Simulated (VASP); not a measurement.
Given:

```
CELL_PARAMETERS angstrom
      2.01829    -3.49579     0.00000
      2.01829     3.49579     0.00000
      0.00000     0.00000     4.91811
ATOMIC_POSITIONS crystal
  Al 0.00000 0.00000 0.00000
  Al 0.33333 0.66667 0.64749
  Al 0.66667 0.33333 0.35251
  Ni 0.33333 0.66667 0.14678
  Ni 0.66667 0.33333 0.85322
```

Level of theory: PBE GGA, VASP's PBE PAW potentials (set 64) (plane waves; VASP 6.6.1). Run with 400 eV cut-off, Gaussian smearing of 0.050 eV, potentials Al Ni.

Problem. Give the energies of bands 4 to 17 at the high-symmetry points, in eV from the Fermi level.

Solution. 
```csv
band,Γ,M,K,A,L,H
4,-3.44,-3.50,-3.29,-3.52,-5.36,-5.07
5,-3.44,-2.92,-3.29,-3.45,-3.48,-5.07
6,-2.86,-2.77,-3.02,-2.95,-2.84,-4.25
7,-2.86,-2.29,-2.48,-2.95,-2.77,-2.58
8,-2.05,-2.26,-2.28,-1.94,-2.37,-2.58
9,-2.05,-2.20,-2.28,-1.72,-2.32,-2.48
10,-1.66,-2.10,-2.26,-1.72,-2.27,-1.89
11,-1.60,-1.92,-1.81,-1.70,-1.84,-1.75
12,-1.60,-1.78,-1.81,-1.70,-1.69,-1.75
13,-1.24,-1.50,-1.81,2.69,-1.66,-1.58
14,1.28,-1.50,-0.79,2.69,-1.02,-1.32
15,1.28,-1.21,-0.79,2.90,-0.28,-1.32
16,3.12,1.29,1.19,2.90,1.50,-0.12
17,3.12,1.96,2.34,3.27,2.10,5.79
```

It has no gap at this level: it comes out as a metal or semimetal.

The compound is Al3Ni2 in the sg164 structure. It was relaxed first. The run is not spin-polarised, so no magnetic state was tried. The electron count is odd and the run is not spin-polarised, which forces a metal.
